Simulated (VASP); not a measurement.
These are PBE GGA, VASP's PBE PAW potentials (set 64) (plane waves; VASP) values and carry that method's errors.

VASP input:

POSCAR:
```
AsSi63
1.0
 10.9370747004   0.0000000000   0.0000000000
  0.0000000000  10.9370747004   0.0000000000
  0.0000000000   0.0000000000  10.9370747004
Si As
63 1
direct
  0.5000000000   0.0000000000   0.0000000000
  0.6250000000   0.1250000000   0.1250000000
  0.7500000000   0.2500000000   0.0000000000
  0.8750000000   0.3750000000   0.1250000000
  0.7500000000   0.0000000000   0.2500000000
  0.8750000000   0.1250000000   0.3750000000
  0.0000000000   0.0000000000   0.0000000000
  0.1250000000   0.1250000000   0.1250000000
  0.2500000000   0.2500000000   0.0000000000
  0.3750000000   0.3750000000   0.1250000000
  0.5000000000   0.5000000000   0.0000000000
  0.6250000000   0.6250000000   0.1250000000
  0.7500000000   0.7500000000   0.0000000000
  0.8750000000   0.8750000000   0.1250000000
  0.2500000000   0.0000000000   0.2500000000
  0.3750000000   0.1250000000   0.3750000000
  0.5000000000   0.2500000000   0.2500000000
  0.6254290000   0.3793020000   0.3786580000
  0.7500000000   0.5000000000   0.2500000000
  0.8750000000   0.6250000000   0.3750000000
  0.5000000000   0.0000000000   0.5000000000
  0.6250000000   0.1250000000   0.6250000000
  0.7500000000   0.2500000000   0.5000000000
  0.8750000000   0.3750000000   0.6250000000
  0.7500000000   0.0000000000   0.7500000000
  0.8750000000   0.1250000000   0.8750000000
  0.0000000000   0.5000000000   0.0000000000
  0.1250000000   0.6250000000   0.1250000000
  0.2500000000   0.7500000000   0.0000000000
  0.3750000000   0.8750000000   0.1250000000
  0.0000000000   0.2500000000   0.2500000000
  0.1250000000   0.3750000000   0.3750000000
  0.2500000000   0.5000000000   0.2500000000
  0.3759740000   0.6267570000   0.3753710000
  0.5000000000   0.7500000000   0.2500000000
  0.6250000000   0.8750000000   0.3750000000
  0.0000000000   0.0000000000   0.5000000000
  0.1250000000   0.1250000000   0.6250000000
  0.2500000000   0.2500000000   0.5000000000
  0.3761170000   0.3793120000   0.6265250000
  0.6228090000   0.6212300000   0.6266010000
  0.7500000000   0.7500000000   0.5000000000
  0.8750000000   0.8750000000   0.6250000000
  0.2500000000   0.0000000000   0.7500000000
  0.3750000000   0.1250000000   0.8750000000
  0.5000000000   0.2500000000   0.7500000000
  0.6250000000   0.3750000000   0.8750000000
  0.7500000000   0.5000000000   0.7500000000
  0.8750000000   0.6250000000   0.8750000000
  0.0000000000   0.7500000000   0.2500000000
  0.1250000000   0.8750000000   0.3750000000
  0.0000000000   0.5000000000   0.5000000000
  0.1250000000   0.6250000000   0.6250000000
  0.2500000000   0.7500000000   0.5000000000
  0.3750000000   0.8750000000   0.6250000000
  0.0000000000   0.2500000000   0.7500000000
  0.1250000000   0.3750000000   0.8750000000
  0.2500000000   0.5000000000   0.7500000000
  0.3750000000   0.6250000000   0.8750000000
  0.5000000000   0.7500000000   0.7500000000
  0.6250000000   0.8750000000   0.8750000000
  0.0000000000   0.7500000000   0.7500000000
  0.1250000000   0.8750000000   0.8750000000
  0.4995110000   0.4974630000   0.5035510000
```

KPOINTS:
```
Regular mesh
0
gamma
 1 1 1
0 0 0
```

**INCAR**
```
! general
SYSTEM  = AsSi63
PREC    = Normal
ENCUT   = 400
LREAL   = Auto
LASPH   = T
ISYM    = 0
NELECT  = 258.0

! electronic loop
EDIFF   = 1E-5
NELM    = 100
NELMIN  = 4
ALGO    = Fast
LMAXMIX = 4

! smearing
ISMEAR  = 0
SIGMA   = 0.05

! functional
GGA     = PE

! ions
IBRION  = 2
NSW     = 60
ISIF    = 2
EDIFFG  = -0.03

! output
LWAVE   = T
LCHARG  = F
```

POTCAR, in this order: Si As (PBE.64 set). Program: vasp_gam.

What VASP printed:

**OSZICAR**
```
       N       E                     dE             d eps       ncg     rms          rms(c)
DAV:   1     0.118293543203E+04    0.11829E+04   -0.96919E+04   324   0.114E+03
DAV:   2    -0.190305371653E+03   -0.13732E+04   -0.13131E+04   432   0.204E+02
DAV:   3    -0.334425202629E+03   -0.14412E+03   -0.13834E+03   392   0.598E+01
DAV:   4    -0.339293176844E+03   -0.48680E+01   -0.48398E+01   392   0.132E+01
DAV:   5    -0.339412168748E+03   -0.11899E+00   -0.11850E+00   392   0.217E+00    0.274E+01
RMM:   6    -0.334732141538E+03    0.46800E+01   -0.28767E+00   324   0.257E+00    0.167E+01
RMM:   7    -0.332783599905E+03    0.19485E+01   -0.70060E+00   331   0.417E+00    0.114E+00
RMM:   8    -0.332828193277E+03   -0.44593E-01   -0.68263E-01   324   0.165E+00    0.533E-01
RMM:   9    -0.332848503508E+03   -0.20310E-01   -0.18971E-01   330   0.782E-01    0.534E-01
RMM:  10    -0.332851834870E+03   -0.33314E-02   -0.33431E-02   337   0.374E-01    0.610E-01
RMM:  11    -0.332851982818E+03   -0.14795E-03   -0.94592E-03   324   0.206E-01    0.710E-01
RMM:  12    -0.332853585747E+03   -0.16029E-02   -0.67077E-03   330   0.135E-01    0.104E+00
RMM:  13    -0.332858449855E+03   -0.48641E-02   -0.26084E-02   382   0.179E-01    0.196E+00
RMM:  14    -0.332857326312E+03    0.11235E-02   -0.24456E-03   326   0.888E-02    0.160E+00
RMM:  15    -0.332853421127E+03    0.39052E-02   -0.54272E-02   491   0.267E-01    0.205E-01
RMM:  16    -0.332853854279E+03   -0.43315E-03   -0.67649E-03   371   0.105E-01    0.383E-01
RMM:  17    -0.332853837968E+03    0.16311E-04   -0.56675E-04   331   0.427E-02    0.406E-01
RMM:  18    -0.332853622069E+03    0.21590E-03   -0.42293E-04   331   0.329E-02    0.242E-01
RMM:  19    -0.332853467686E+03    0.15438E-03   -0.19321E-03   384   0.478E-02    0.367E-02
RMM:  20    -0.332853476946E+03   -0.92603E-05   -0.57592E-05   273   0.152E-02
   1 F= -.33285348E+03 E0= -.33283460E+03  d E =-.332853E+03
       N       E                     dE             d eps       ncg     rms          rms(c)
DAV:   1    -0.333256587192E+03   -0.40312E+00   -0.87036E+00   352   0.510E+00    0.130E+00
RMM:   2    -0.333305326877E+03   -0.48740E-01   -0.67831E-01   324   0.152E+00    0.545E-01
RMM:   3    -0.333312099934E+03   -0.67731E-02   -0.11484E-01   333   0.682E-01    0.320E-01
RMM:   4    -0.333312373191E+03   -0.27326E-03   -0.18794E-02   327   0.296E-01    0.165E-01
RMM:   5    -0.333312761888E+03   -0.38870E-03   -0.40738E-03   346   0.135E-01    0.598E-02
RMM:   6    -0.333312837366E+03   -0.75477E-04   -0.12025E-03   348   0.656E-02    0.304E-02
RMM:   7    -0.333312860567E+03   -0.23201E-04   -0.22159E-04   310   0.300E-02    0.129E-02
RMM:   8    -0.333312863593E+03   -0.30262E-05   -0.50814E-05   238   0.136E-02
   2 F= -.33331286E+03 E0= -.33331253E+03  d E =-.459387E+00
       N       E                     dE             d eps       ncg     rms          rms(c)
DAV:   1    -0.333348286026E+03   -0.35425E-01   -0.13265E+00   352   0.201E+00    0.494E-01
RMM:   2    -0.333356233717E+03   -0.79477E-02   -0.10031E-01   324   0.593E-01    0.221E-01
RMM:   3    -0.333357701568E+03   -0.14679E-02   -0.17557E-02   333   0.270E-01    0.114E-01
RMM:   4    -0.333357748396E+03   -0.46828E-04   -0.26974E-03   327   0.116E-01    0.463E-02
RMM:   5    -0.333357804945E+03   -0.56549E-04   -0.59273E-04   352   0.530E-02    0.212E-02
RMM:   6    -0.333357815199E+03   -0.10254E-04   -0.18150E-04   314   0.253E-02    0.658E-03
RMM:   7    -0.333357816669E+03   -0.14705E-05   -0.30462E-05   224   0.116E-02
   3 F= -.33335782E+03 E0= -.33335779E+03  d E =-.504340E+00
       N       E                     dE             d eps       ncg     rms          rms(c)
DAV:   1    -0.333358116538E+03   -0.30134E-03   -0.13446E-02   376   0.203E-01    0.504E-02
RMM:   2    -0.333358196289E+03   -0.79751E-04   -0.10022E-03   324   0.600E-02    0.221E-02
RMM:   3    -0.333358212400E+03   -0.16110E-04   -0.18305E-04   325   0.276E-02    0.108E-02
RMM:   4    -0.333358213354E+03   -0.95482E-06   -0.26811E-05   211   0.118E-02
   4 F= -.33335821E+03 E0= -.33335819E+03  d E =-.504736E+00
       N       E                     dE             d eps       ncg     rms          rms(c)
DAV:   1    -0.333393685618E+03   -0.35473E-01   -0.11306E+00   328   0.197E+00    0.509E-01
RMM:   2    -0.333400209929E+03   -0.65243E-02   -0.73987E-02   324   0.569E-01    0.203E-01
RMM:   3    -0.333401096071E+03   -0.88614E-03   -0.12589E-02   328   0.260E-01    0.909E-02
RMM:   4    -0.333401225754E+03   -0.12968E-03   -0.21865E-03   341   0.113E-01    0.487E-02
RMM:   5    -0.333401248611E+03   -0.22857E-04   -0.36905E-04   341   0.465E-02    0.114E-02
RMM:   6    -0.333401256141E+03   -0.75306E-05   -0.86326E-05   291   0.211E-02
   5 F= -.33340126E+03 E0= -.33340125E+03  d E =-.430428E-01
       N       E                     dE             d eps       ncg     rms          rms(c)
DAV:   1    -0.333402011001E+03   -0.76239E-03   -0.31623E-02   384   0.330E-01    0.882E-02
RMM:   2    -0.333402198380E+03   -0.18738E-03   -0.21029E-03   324   0.966E-02    0.345E-02
RMM:   3    -0.333402224427E+03   -0.26047E-04   -0.36172E-04   328   0.443E-02    0.152E-02
RMM:   4    -0.333402228353E+03   -0.39260E-05   -0.60818E-05   280   0.193E-02
   6 F= -.33340223E+03 E0= -.33340222E+03  d E =-.440150E-01
       N       E                     dE             d eps       ncg     rms          rms(c)
DAV:   1    -0.333408829149E+03   -0.66047E-02   -0.15585E-01   352   0.749E-01    0.203E-01
RMM:   2    -0.333409641547E+03   -0.81240E-03   -0.96057E-03   324   0.212E-01    0.790E-02
RMM:   3    -0.333409773447E+03   -0.13190E-03   -0.17383E-03   329   0.970E-02    0.382E-02
RMM:   4    -0.333409790314E+03   -0.16867E-04   -0.28541E-04   338   0.420E-02    0.178E-02
RMM:   5    -0.333409795211E+03   -0.48967E-05   -0.58891E-05   274   0.186E-02
   7 F= -.33340980E+03 E0= -.33340979E+03  d E =-.756686E-02
       N       E                     dE             d eps       ncg     rms          rms(c)
DAV:   1    -0.333410659989E+03   -0.86968E-03   -0.39467E-02   368   0.377E-01    0.103E-01
RMM:   2    -0.333410874814E+03   -0.21483E-03   -0.25059E-03   324   0.108E-01    0.396E-02
RMM:   3    -0.333410910278E+03   -0.35464E-04   -0.45100E-04   328   0.498E-02    0.196E-02
RMM:   4    -0.333410914979E+03   -0.47011E-05   -0.74471E-05   313   0.217E-02
   8 F= -.33341091E+03 E0= -.33341091E+03  d E =-.868663E-02
       N       E                     dE             d eps       ncg     rms          rms(c)
DAV:   1    -0.333410929830E+03   -0.19551E-04   -0.54426E-04   392   0.443E-02    0.126E-02
RMM:   2    -0.333410932624E+03   -0.27948E-05   -0.32350E-05   223   0.128E-02    0.481E-03
RMM:   3    -0.333410933213E+03   -0.58864E-06   -0.60583E-06   176   0.569E-03    0.289E-03
RMM:   4    -0.333410933317E+03   -0.10427E-06   -0.94660E-07   124   0.247E-03
   9 F= -.33341093E+03 E0= -.33341093E+03  d E =-.870496E-02
       N       E                     dE             d eps       ncg     rms          rms(c)
DAV:   1    -0.333412118023E+03   -0.11848E-02   -0.42100E-02   336   0.387E-01    0.103E-01
RMM:   2    -0.333412338358E+03   -0.22033E-03   -0.24927E-03   324   0.109E-01    0.401E-02
RMM:   3    -0.333412367631E+03   -0.29273E-04   -0.42626E-04   330   0.497E-02    0.193E-02
RMM:   4    -0.333412370222E+03   -0.25911E-05   -0.69187E-05   316   0.216E-02
  10 F= -.33341237E+03 E0= -.33341236E+03  d E =-.143690E-02
```

File OUTCAR:
```
------------------------ aborting loop because EDIFF is reached ----------------------------------------
  FORCE on cell =-STRESS in cart. coord.  units (eV):
  Direction    XX          YY          ZZ          XY          YZ          ZX
  --------------------------------------------------------------------------------------
  Total       15.5929950     15.5564894     15.6033005      0.0666533     -0.0424488      0.0131452
  in kB       19.0957441     19.0510381     19.1083646      0.0816261     -0.0519843      0.0160981
  external PRESSURE =      19.0850489 kB  Pullay stress =       0.0000000 kB
  volume of cell :     1308.29
      direct lattice vectors                 reciprocal lattice vectors
    10.937074700  0.000000000  0.000000000     0.091432127  0.000000000  0.000000000
     0.000000000 10.937074700  0.000000000     0.000000000  0.091432127  0.000000000
     0.000000000  0.000000000 10.937074700     0.000000000  0.000000000  0.091432127
 POSITION                                       TOTAL-FORCE (eV/Angst)
 -----------------------------------------------------------------------------------
      5.46788      0.00141      0.00229         0.002753      0.001771      0.003847
      6.84054      1.37729      1.37952         0.011025     -0.003754      0.003665
      8.20123      2.73508      0.00858         0.003155     -0.001984     -0.011831
      9.56013      4.09572      1.37840        -0.003241     -0.004267      0.010266
      8.20087      0.00568      2.73781         0.008498     -0.001170     -0.006755
      9.56096      1.37793      4.09595        -0.001613     -0.002702     -0.006093
      0.00014     10.93699     10.93691        -0.000217      0.002247      0.001589
      1.37405      1.37422      1.37362         0.002023     -0.001948      0.004805
      2.73789      2.73709     10.93291        -0.009521     -0.003882      0.000230
      4.09561      4.09474      1.37695        -0.005326     -0.001284     -0.000276
      5.46811      5.46773      0.00230         0.003267      0.006008     -0.004052
      6.84282      6.84294      1.37405         0.006231      0.002245      0.001903
      8.20073      8.20072     10.93131         0.005687      0.006684      0.001605
      9.56333      9.56350      1.37376         0.001617     -0.000417      0.005518
      2.73799     10.93411      2.73799        -0.011918     -0.001590     -0.009010
      4.09597      1.37795      4.09553        -0.002044     -0.006054      0.000987
      5.46805      2.73325      2.73304        -0.001629     -0.012932     -0.012708
      6.90371      4.04029      4.04019         0.004586     -0.012495     -0.014855
      8.20942      5.47485      2.72985        -0.005073     -0.012128      0.000356
      9.56325      6.84426      4.09574         0.007865     -0.002119     -0.000184
      5.46822      0.00093      5.46806         0.000175     -0.002403      0.002867
      6.84225      1.37461      6.84230         0.006607     -0.000762      0.006746
      8.20904      2.72971      5.47343         0.001613     -0.003827     -0.004799
      9.56468      4.09376      6.84352         0.001380     -0.001923      0.004436
      8.20031     10.93123      8.20046         0.003962      0.012868      0.008839
      9.56366      1.37399      9.56348        -0.002932     -0.002755     -0.001716
     10.93627      5.46827      0.00346        -0.002342      0.000111     -0.000218
      1.37656      6.84072      1.37820         0.002765      0.013372      0.004814
      2.73566      8.20183      0.00818        -0.004772      0.006449     -0.004875
      4.09574      9.56182      1.37820        -0.005774      0.000982      0.004019
     10.93281      2.73752      2.73725         0.000496     -0.007443     -0.007024
      1.37627      4.09555      4.09495        -0.001354     -0.002809      0.001789
      2.73075      5.46656      2.73049        -0.007257      0.000988     -0.007320
      4.03352      6.90796      4.03375         0.001514     -0.005832      0.003388
      5.47432      8.21035      2.72825        -0.011391     -0.000448      0.000352
      6.84355      9.56218      4.09628         0.002186      0.009271     -0.005585
     10.93562     10.93670      5.46887        -0.004158     -0.000226      0.001607
      1.37639      1.37576      6.84076         0.005146      0.000922      0.007257
      2.72957      2.73054      5.46716        -0.012779     -0.011976      0.002639
      4.02591      4.03199      6.91572        -0.003709     -0.006370      0.001410
      6.90299      6.90051      6.91023         0.007689      0.012939     -0.000036
      8.20571      8.20493      5.46763         0.007662      0.012636      0.002298
      9.55855      9.56014      6.84086         0.000716     -0.002925      0.008666
      2.73697      0.00651      8.20076        -0.004433     -0.004224      0.007790
      4.09611      1.37687      9.56178        -0.005772     -0.000763     -0.001098
      5.47346      2.72825      8.21111        -0.005099     -0.004526      0.005247
      6.84352      4.09326      9.56621         0.000396     -0.001613      0.002066
      8.21128      5.46154      8.21259         0.002153      0.012664      0.000306
      9.56201      6.84139      9.56201        -0.002071      0.008559     -0.000265
      0.00621      8.20132      2.73738        -0.000063      0.011030     -0.007485
      1.37723      9.56242      4.09597        -0.004105      0.002744     -0.006689
      0.00068      5.46832      5.46827        -0.006664      0.004411      0.002453
      1.37277      6.84432      6.84213        -0.000904      0.001015      0.007081
      2.72781      8.21061      5.47339        -0.002050      0.004164     -0.004922
      4.09477      9.56331      6.84319        -0.001718      0.005803      0.003696
      0.00768      2.73574      8.20128        -0.011863     -0.000156      0.004973
      1.37495      4.09542      9.56407         0.006089      0.000626      0.001391
      2.72294      5.47766      8.21560         0.004456     -0.017771     -0.006508
      4.09434      6.84507      9.56650        -0.001342     -0.006280      0.002200
      5.46352      8.20969      8.21134         0.012469      0.007150      0.001745
      6.84134      9.56226      9.56215         0.004877     -0.002431      0.000382
     10.93034      8.20176      8.20034         0.005778      0.003648      0.007579
      1.37404      9.56376      9.56316         0.001521     -0.002845     -0.000316
      5.46165      5.46805      5.47898         0.006777      0.007725     -0.018186
 -----------------------------------------------------------------------------------
    total drift:                               -0.029868     -0.015914      0.025570
  FREE ENERGIE OF THE ION-ELECTRON SYSTEM (eV)
  ---------------------------------------------------
  free  energy   TOTEN  =      -333.4123702218 eV

  energy  without entropy=     -333.4123555788  energy(sigma->0) =     -333.41236290

 reached required accuracy - stopping structural energy minimisation
```
(Selected blocks of OUTCAR.)

### CONTCAR
```
AsSi63
   1.00000000000000
    10.9370747004000002    0.0000000000000000    0.0000000000000000
     0.0000000000000000   10.9370747004000002    0.0000000000000000
     0.0000000000000000    0.0000000000000000   10.9370747004000002
  Si              As
    63     1
Direct
     0.4999398600635625    0.0001293512017901    0.0002095564599415
     0.6254447793572053    0.1259287115776970    0.1261321807057838
     0.7498557968142063    0.2500739490418815    0.0007842802518788
     0.8741031991634101    0.3744802645138445    0.1260301893447421
     0.7498232717000175    0.0005190001148854    0.2503234761160122
     0.8741793344475388    0.1259866385210720    0.3745014485863101
     0.0000130816892094    0.9999924466654511    0.9999848587447188
     0.1256321452635946    0.1256479435934124    0.1255929133972748
     0.2503311193646572    0.2502578017471696    0.9996190475809671
     0.3744699509845860    0.3743906358351858    0.1258977226574660
     0.4999604807524379    0.4999257828207264    0.0002103517009861
     0.6256537344398894    0.6256647707904672    0.1256319401210481
     0.7498099855425046    0.7498096138981933    0.9994728202376975
     0.8743953865953150    0.8744115858399134    0.1256060067209056
     0.2503399815173913    0.9997287477862591    0.2503404235355793
     0.3745031387633168    0.1259884710458390    0.3744627027605694
     0.4999555682189990    0.2499067429493129    0.2498877948597698
     0.6312206898812168    0.3694122804101719    0.3694031141951852
     0.7506047782670613    0.5005771458509727    0.2495958094650955
     0.8743882937969579    0.6257848146466745    0.3744823065667181
     0.4999713637274356    0.0000853435376260    0.4999559051601822
     0.6256015297184981    0.1256837411026928    0.6256060087944919
     0.7505698873561445    0.2495834017721428    0.5004475049663991
     0.8745189552097534    0.3743008859130263    0.6257180051130572
     0.7497713460101202    0.9994654965751403    0.7497858736565003
     0.8744256645623628    0.1256268472942658    0.8744094859250622
     0.9999266202479654    0.4999759145419290    0.0003165451185482
     0.1258615605461643    0.6254612359236508    0.1260120018097109
     0.2501274087257812    0.7499103837912775    0.0007474944431976
     0.3744823710473034    0.8742574087519517    0.1260121184189922
     0.9996096432994785    0.2502974771095960    0.2502728961545050
     0.1258355063979297    0.3744650603651685    0.3744100623643755
     0.2496779014123585    0.4998191711008224    0.2496544613396644
     0.3687936798267738    0.6316091119789737    0.3688141846398448
     0.5005288869742539    0.7506898146983516    0.2494500126598225
     0.6257206931589524    0.8742908196281006    0.3745315413257053
     0.9998665931060455    0.9999657890495783    0.5000300059143609
     0.1258458439934142    0.1257888989747296    0.6254652924588053
     0.2495703737224216    0.2496591039293355    0.4998744862527943
     0.3680971177577643    0.3686538585839417    0.6323190214885652
     0.6311555017973991    0.6309283262280356    0.6318173612313157
     0.7502652487059027    0.7501942707340694    0.4999167122925252
     0.8739582064349281    0.8741041457166270    0.6254744581379827
     0.2502467174838293    0.0005952706540263    0.7498129432741619
     0.3745155987571702    0.1258898892265755    0.8742536302770044
     0.5004497094132335    0.2494493666271099    0.7507594324084356
     0.6257172824007240    0.3742553166159188    0.8746593236274416
     0.7507750540953566    0.4993600534471248    0.7508941653518242
     0.8742753205612999    0.6255227530352718    0.8742748103102628
     0.0005681044612773    0.7498637225461997    0.2502846511660228
     0.1259232209971933    0.8743126851168707    0.3745033143258382
     0.0000623893871440    0.4999802048217763    0.4999753678698837
     0.1255152027458316    0.6257909231870429    0.6255901806159062
     0.2494092520033116    0.7507137734986881    0.5004433364311394
     0.3743937532648239    0.8743939804092353    0.6256874804056383
     0.0007022798789732    0.2501347629468358    0.7498604030900357
     0.1257148945355768    0.3744528910640431    0.8744628941273105
     0.2489644035380136    0.5008343060929775    0.7511698902345746
     0.3743544807763461    0.6258590649930333    0.8746854261102197
     0.4995410449596664    0.7506298245370153    0.7507804354346259
     0.6255183224847830    0.8742976427890121    0.8742877828725969
     0.9993846482017047    0.7499040025681335    0.7497748049231210
     0.1256311752695914    0.8744350886515082    0.8743804302960720
     0.4993706644219122    0.4999552710196474    0.5009549131728331
```

The cell is charged, with a uniform compensating background. The supercell is sampled at Γ alone, which is coarse: total energies, pressure and levels can be off, energies of defects by several tenths of an eV.

The cell is a supercell with a defect, built from Si (diamond): As_Si, charge -1. The run is not spin-polarised, so no state with unpaired spins was tried.
